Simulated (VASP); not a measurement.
OSZICAR of a VASP run on B₃₃N₃₂:

**OSZICAR**
```
...
RMM:   2    -0.570427714205E+03   -0.11675E-04   -0.24843E-04   636   0.398E-02    0.136E-02
RMM:   3    -0.570427714471E+03   -0.26602E-06   -0.35416E-05   455   0.144E-02    0.670E-03
RMM:   4    -0.570427714580E+03   -0.10922E-06   -0.52388E-06   390   0.540E-03
  46 F= -.57042771E+03 E0= -.57042771E+03  d E =-.269163E-03  mag=     1.0000
       N       E                     dE             d eps       ncg     rms          rms(c)
DAV:   1    -0.570428047655E+03   -0.33318E-03   -0.60883E-02   652   0.665E-01    0.554E-02
RMM:   2    -0.570428093257E+03   -0.45602E-04   -0.99424E-04   648   0.796E-02    0.276E-02
RMM:   3    -0.570428094125E+03   -0.86775E-06   -0.14284E-04   616   0.290E-02    0.137E-02
RMM:   4    -0.570428094628E+03   -0.50326E-06   -0.21594E-05   415   0.109E-02
  47 F= -.57042809E+03 E0= -.57042809E+03  d E =-.649211E-03  mag=     1.0000
       N       E                     dE             d eps       ncg     rms          rms(c)
DAV:   1    -0.570428578162E+03   -0.48404E-03   -0.24359E-01   652   0.133E+00    0.112E-01
RMM:   2    -0.570428757694E+03   -0.17953E-03   -0.39906E-03   648   0.159E-01    0.555E-02
RMM:   3    -0.570428760812E+03   -0.31182E-05   -0.57809E-04   654   0.582E-02    0.274E-02
RMM:   4    -0.570428763017E+03   -0.22053E-05   -0.88316E-05   577   0.221E-02
  48 F= -.57042876E+03 E0= -.57042876E+03  d E =-.131760E-02  mag=     1.0000
       N       E                     dE             d eps       ncg     rms          rms(c)
DAV:   1    -0.570428806537E+03   -0.45725E-04   -0.97437E-01   684   0.266E+00    0.226E-01
RMM:   2    -0.570429516791E+03   -0.71025E-03   -0.16248E-02   648   0.320E-01    0.112E-01
RMM:   3    -0.570429533261E+03   -0.16470E-04   -0.23956E-03   654   0.118E-01    0.557E-02
RMM:   4    -0.570429541172E+03   -0.79114E-05   -0.35869E-04   641   0.448E-02    0.307E-02
RMM:   5    -0.570429547824E+03   -0.66514E-05   -0.68588E-05   544   0.198E-02
  49 F= -.57042955E+03 E0= -.57042955E+03  d E =-.210241E-02  mag=     1.0000
       N       E                     dE             d eps       ncg     rms          rms(c)
DAV:   1    -0.570430685080E+03   -0.11439E-02   -0.25426E-02   752   0.426E-01    0.384E-02
RMM:   2    -0.570430704420E+03   -0.19340E-04   -0.44463E-04   646   0.527E-02    0.191E-02
RMM:   3    -0.570430707005E+03   -0.25851E-05   -0.69950E-05   528   0.198E-02    0.102E-02
RMM:   4    -0.570430707322E+03   -0.31668E-06   -0.10417E-05   401   0.764E-03
  50 F= -.57043071E+03 E0= -.57043071E+03  d E =-.115950E-02  mag=     1.0000
       N       E                     dE             d eps       ncg     rms          rms(c)
DAV:   1    -0.570433982210E+03   -0.32752E-02   -0.22824E-01   656   0.128E+00    0.111E-01
RMM:   2    -0.570434119142E+03   -0.13693E-03   -0.37580E-03   648   0.154E-01    0.544E-02
RMM:   3    -0.570434125800E+03   -0.66585E-05   -0.57782E-04   652   0.572E-02    0.280E-02
RMM:   4    -0.570434127557E+03   -0.17564E-05   -0.82805E-05   567   0.217E-02
  51 F= -.57043413E+03 E0= -.57043413E+03  d E =-.457973E-02  mag=     1.0000
       N       E                     dE             d eps       ncg     rms          rms(c)
DAV:   1    -0.570440051805E+03   -0.59260E-02   -0.91188E-01   720   0.256E+00    0.226E-01
RMM:   2    -0.570440592040E+03   -0.54024E-03   -0.15273E-02   648   0.308E-01    0.110E-01
RMM:   3    -0.570440623843E+03   -0.31803E-04   -0.23933E-03   654   0.116E-01    0.569E-02
RMM:   4    -0.570440630663E+03   -0.68200E-05   -0.33822E-04   639   0.439E-02    0.324E-02
RMM:   5    -0.570440636552E+03   -0.58892E-05   -0.72683E-05   560   0.204E-02
  52 F= -.57044064E+03 E0= -.57044064E+03  d E =-.110887E-01  mag=     1.0000
       N       E                     dE             d eps       ncg     rms          rms(c)
DAV:   1    -0.570448638587E+03   -0.80079E-02   -0.36488E+00   680   0.512E+00    0.455E-01
RMM:   2    -0.570450744548E+03   -0.21060E-02   -0.61702E-02   648   0.619E-01    0.220E-01
RMM:   3    -0.570450876601E+03   -0.13205E-03   -0.98526E-03   654   0.235E-01    0.112E-01
RMM:   4    -0.570450900918E+03   -0.24317E-04   -0.13673E-03   649   0.890E-02    0.627E-02
RMM:   5    -0.570450925879E+03   -0.24961E-04   -0.30611E-04   631   0.423E-02    0.270E-02
RMM:   6    -0.570450933219E+03   -0.73405E-05   -0.73504E-05   524   0.171E-02
  53 F= -.57045093E+03 E0= -.57045093E+03  d E =-.213854E-01  mag=     1.0000
       N       E                     dE             d eps       ncg     rms          rms(c)
DAV:   1    -0.570437513170E+03    0.13413E-01   -0.14563E+01   702   0.102E+01    0.932E-01
RMM:   2    -0.570445914652E+03   -0.84015E-02   -0.25077E-01   648   0.125E+00    0.446E-01
RMM:   3    -0.570446337705E+03   -0.42305E-03   -0.40562E-02   654   0.478E-01    0.224E-01
RMM:   4    -0.570446446660E+03   -0.10895E-03   -0.55547E-03   649   0.181E-01    0.129E-01
RMM:   5    -0.570446535248E+03   -0.88588E-04   -0.12529E-03   648   0.861E-02    0.585E-02
RMM:   6    -0.570446567887E+03   -0.32639E-04   -0.31956E-04   641   0.356E-02    0.296E-02
RMM:   7    -0.570446567412E+03    0.47497E-06   -0.69827E-05   539   0.180E-02
  54 F= -.57044657E+03 E0= -.57044657E+03  d E =-.170196E-01  mag=     1.0000
       N       E                     dE             d eps       ncg     rms          rms(c)
DAV:   1    -0.570450482102E+03   -0.39142E-02   -0.65967E+00   648   0.693E+00    0.606E-01
RMM:   2    -0.570453986747E+03   -0.35046E-02   -0.10870E-01   648   0.833E-01    0.302E-01
RMM:   3    -0.570454107216E+03   -0.12047E-03   -0.17302E-02   654   0.312E-01    0.167E-01
RMM:   4    -0.570454121762E+03   -0.14546E-04   -0.23852E-03   649   0.120E-01    0.993E-02
RMM:   5    -0.570454164201E+03   -0.42438E-04   -0.54981E-04   644   0.579E-02    0.385E-02
RMM:   6    -0.570454175521E+03   -0.11320E-04   -0.12816E-04   582   0.234E-02    0.158E-02
RMM:   7    -0.570454174990E+03    0.53127E-06   -0.31396E-05   453   0.119E-02
  55 F= -.57045417E+03 E0= -.57045417E+03  d E =-.246272E-01  mag=     1.0000
       N       E                     dE             d eps       ncg     rms          rms(c)
DAV:   1    -0.570465879904E+03   -0.11704E-01   -0.21236E-01   720   0.124E+00    0.122E-01
RMM:   2    -0.570465957815E+03   -0.77911E-04   -0.36520E-03   648   0.154E-01    0.578E-02
RMM:   3    -0.570465973931E+03   -0.16116E-04   -0.63019E-04   654   0.599E-02    0.325E-02
RMM:   4    -0.570465976046E+03   -0.21153E-05   -0.88328E-05   561   0.232E-02
  56 F= -.57046598E+03 E0= -.57046598E+03  d E =-.118011E-01  mag=     1.0000
       N       E                     dE             d eps       ncg     rms          rms(c)
DAV:   1    -0.570496565504E+03   -0.30592E-01   -0.19054E+00   694   0.371E+00    0.364E-01
RMM:   2    -0.570497427609E+03   -0.86211E-03   -0.32772E-02   648   0.464E-01    0.176E-01
RMM:   3    -0.570497578443E+03   -0.15083E-03   -0.57086E-03   654   0.180E-01    0.985E-02
RMM:   4    -0.570497613185E+03   -0.34742E-04   -0.82681E-04   650   0.703E-02    0.610E-02
RMM:   5    -0.570497624004E+03   -0.10819E-04   -0.18536E-04   619   0.332E-02    0.239E-02
RMM:   6    -0.570497628413E+03   -0.44095E-05   -0.42956E-05   475   0.139E-02
  57 F= -.57049763E+03 E0= -.57049763E+03  d E =-.434534E-01  mag=     1.0000
       N       E                     dE             d eps       ncg     rms          rms(c)
DAV:   1    -0.570533452654E+03   -0.35829E-01   -0.75772E+00   712   0.741E+00    0.705E-01
RMM:   2    -0.570537633893E+03   -0.41812E-02   -0.12745E-01   648   0.920E-01    0.343E-01
RMM:   3    -0.570538180549E+03   -0.54666E-03   -0.21896E-02   654   0.356E-01    0.186E-01
RMM:   4    -0.570538353451E+03   -0.17290E-03   -0.33070E-03   649   0.140E-01    0.115E-01
RMM:   5    -0.570538399970E+03   -0.46519E-04   -0.69512E-04   651   0.647E-02    0.479E-02
RMM:   6    -0.570538418163E+03   -0.18194E-04   -0.16974E-04   615   0.273E-02    0.214E-02
RMM:   7    -0.570538417163E+03    0.10001E-05   -0.36368E-05   475   0.137E-02
  58 F= -.57053842E+03 E0= -.57053842E+03  d E =-.842422E-01  mag=     1.0000
       N       E                     dE             d eps       ncg     rms          rms(c)
DAV:   1    -0.570461786225E+03    0.76632E-01   -0.29857E+01   668   0.148E+01    0.135E+00
RMM:   2    -0.570483827148E+03   -0.22041E-01   -0.48030E-01   648   0.183E+00    0.660E-01
RMM:   3    -0.570485212576E+03   -0.13854E-02   -0.75921E-02   652   0.682E-01    0.348E-01
RMM:   4    -0.570486256941E+03   -0.10444E-02   -0.13600E-02   652   0.276E-01    0.217E-01
RMM:   5    -0.570486433227E+03   -0.17629E-03   -0.22333E-03   651   0.119E-01    0.962E-02
RMM:   6    -0.570486499329E+03   -0.66102E-04   -0.59560E-04   657   0.531E-02    0.428E-02
RMM:   7    -0.570486501717E+03   -0.23885E-05   -0.11512E-04   579   0.254E-02    0.231E-02
RMM:   8    -0.570486509155E+03   -0.74382E-05   -0.43420E-05   475   0.148E-02
  59 F= -.57048651E+03 E0= -.57048651E+03  d E =-.323342E-01  mag=     1.0000
       N       E                     dE             d eps       ncg     rms          rms(c)
DAV:   1    -0.570529084861E+03   -0.42583E-01   -0.18741E+01   666   0.117E+01    0.103E+00
RMM:   2    -0.570542403028E+03   -0.13318E-01   -0.28768E-01   648   0.142E+00    0.518E-01
RMM:   3    -0.570543614954E+03   -0.12119E-02   -0.47688E-02   655   0.526E-01    0.299E-01
RMM:   4    -0.570543933231E+03   -0.31828E-03   -0.61769E-03   648   0.212E-01    0.190E-01
RMM:   5    -0.570544055640E+03   -0.12241E-03   -0.14821E-03   650   0.957E-02    0.704E-02
RMM:   6    -0.570544101789E+03   -0.46149E-04   -0.38777E-04   652   0.421E-02    0.281E-02
RMM:   7    -0.570544101714E+03    0.74553E-07   -0.75165E-05   537   0.200E-02
  60 F= -.57054410E+03 E0= -.57054410E+03  d E =-.899267E-01  mag=     1.0000
```

Question: Which electronic solver shows in the log?

Answer: Both blocked Davidson (DAV) and RMM-DIIS (RMM): each ionic step opens with DAV and goes on with RMM. The INCAR had ALGO = Fast.

Question: How was spin treated?

Answer: Collinear spin (ISPIN = 2): the summary line carries one mag value, 1.00 μB in the cell.

Question: Can the final energy be trusted as converged?

Answer: The run did not converge; its last values are not results. It stopped with EDIFF = 1E-5, NELM = 100, NSW = 60 and EDIFFG = -0.03 after 60 ionic steps (PBE GGA, plane waves, VASP's PBE PAW potentials (set 64)). The run did not end as a converged relaxation.  The cell is charged, with a uniform compensating background. The supercell is sampled at Γ alone, which is coarse: total energies, pressure and levels can be off, energies of defects by several tenths of an eV.

The cell is a supercell with a defect, built from BN (zinc blende): B_i, charge +2. The total moment is imposed (NUPDOWN), so this need not be the lowest spin state.
